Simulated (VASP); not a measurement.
Crystal: BeCdO2.

```xyz
8
Lattice="3.0003 0.0000 0.0000 -1.5001 2.5983 0.0000 0.0000 0.0000 12.2370" Properties=species:S:1:pos:R:3 pbc="T T T"
Be    0.0000    0.0000    0.0000
Be    0.0000    0.0000    6.1185
Cd    0.0000    1.7322    3.0593
Cd    1.5001    0.8661    9.1778
O     0.0000    1.7322    1.0197
O     1.5001    0.8661    7.1383
O     0.0000    1.7322    5.0988
O     1.5001    0.8661   11.2173
```

The cell was built by a generator and needn't be a form met in nature.

```yaml
Program: VASP 6.6.1
Task: relaxation of cell and atoms
Functional: PBE
Potentials_or_basis: VASP PAW PBE potentials, release 64 (Be, Cd, O)
Cutoff: 520 eV
k_mesh: 5 × 5 × 2
Occupations: gaussian, width 0.15 eV
Spin: no spin polarisation
```

At the start: pressure -11.1 GPa; volume 11.92 Å³/atom.

Q: How do energy, volume and symmetry change on relaxing?

A: Over 7 steps the energy falls by 69.8 meV/atom and the volume is 10.81 Å³/atom (-9.3 %); space group P6_3/mmc (No. 194, to 0.05 Å).

Step by step:
```csv
step,energy change (eV),largest force (eV/Å),pressure (GPa),volume (Å³)
1,0.0000,0.9849,-11.06,95.40
2,-0.3946,1.1205,6.02,84.42
3,-0.4612,1.0747,0.85,87.16
4,-0.5212,0.6278,1.04,85.05
5,-0.5582,0.0095,0.62,85.86
6,-0.5582,0.0164,0.73,85.89
7,-0.5583,0.0135,-0.43,86.51
```

Final structure:
```
CELL_PARAMETERS angstrom
2.92330 0.00000 0.00000
-1.46165 2.53165 0.00000
0.00000 0.00000 11.68869
ATOMIC_POSITIONS crystal
Be 0.00000 0.00000 0.00000
Be 0.00000 0.00000 0.50000
Cd 0.33333 0.66667 0.25000
Cd 0.66667 0.33333 0.75000
O 0.33333 0.66667 0.07746
O 0.66667 0.33333 0.57746
O 0.33333 0.66667 0.42254
O 0.66667 0.33333 0.92254
```

Caveat: the k mesh is coarse (spacing up to 0.48 Å⁻¹), so the values aren't converged; the relaxation stopped at a loose force limit of 0.08 eV/Å, so its end isn't a converged minimum.

Run time: the PBE cell relaxation behind this (8 atoms in its input) took 75 s (wall time) on one MPI rank of Intel Xeon Platinum 8259CL (Skylake/Cascade Lake). The command was `mpirun -np 1 vasp_std > vasp.out`. The host was shared with other jobs, which can slow a run.
